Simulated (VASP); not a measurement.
Computed with PBE GGA, VASP's PBE PAW potentials (set 64) (plane waves; VASP).

Input for VASP

File KPOINTS:
```
Automatic mesh
0
Gamma
5 5 5
0 0 0
```

File POSCAR:
```
KCl
3.141870
  0.0000000000   1.0000000000   1.0000000000
  1.0000000000   0.0000000000   1.0000000000
  1.0000000000   1.0000000000   0.0000000000
K Cl
1 1
Cart
 -0.0006460000  -0.0011870000  -0.0013130000
  1.0006460000   1.0011870000   1.0013130000
```

INCAR:
```
# general
SYSTEM = KCl
PREC   = Accurate
ENCUT  = 300
LREAL  = .FALSE.
LASPH  = .TRUE.

# electronic loop
EDIFF  = 1E-6
NELM   = 100
ALGO   = Normal

# smearing
ISMEAR = 0
SIGMA  = 0.01

# functional
GGA    = PE

# ions
ISIF   = 2

# output
LWAVE  = .FALSE.
LCHARG = .FALSE.
```

POTCAR, in this order: K_sv Cl (PBE.64 set). Program: vasp_std.

Q: Estimate the energy per atom (σ→0), band gap (on the k-mesh).

A: 
```yaml
energy per atom (σ→0): -3.400 eV/atom
band gap (on the k-mesh): 5.20 eV
```

File OSZICAR:
```
...
DAV:   7    -0.678630268933E+01    0.15365E-01   -0.13514E-01  1936   0.219E+00    0.164E+00
DAV:   8    -0.679892389748E+01   -0.12621E-01   -0.20559E-02  2100   0.116E+00    0.178E-01
DAV:   9    -0.679973106835E+01   -0.80717E-03   -0.11478E-03  1976   0.225E-01    0.104E-01
DAV:  10    -0.680044108121E+01   -0.71001E-03   -0.70916E-04  1772   0.197E-01    0.129E-02
DAV:  11    -0.680044996229E+01   -0.88811E-05   -0.17150E-05  2160   0.276E-02    0.560E-03
DAV:  12    -0.680045310203E+01   -0.31397E-05   -0.42038E-06  1852   0.151E-02    0.267E-03
DAV:  13    -0.680045314125E+01   -0.39228E-07   -0.30788E-07  1472   0.458E-03
   1 F= -.68004531E+01 E0= -.68004531E+01  d E =-.317422E-90
```

The structure comes from a computed database's KCl entry; how it stands against other phases isn't given here. The cell was not relaxed at this level, atoms are displaced from their ideal sites.
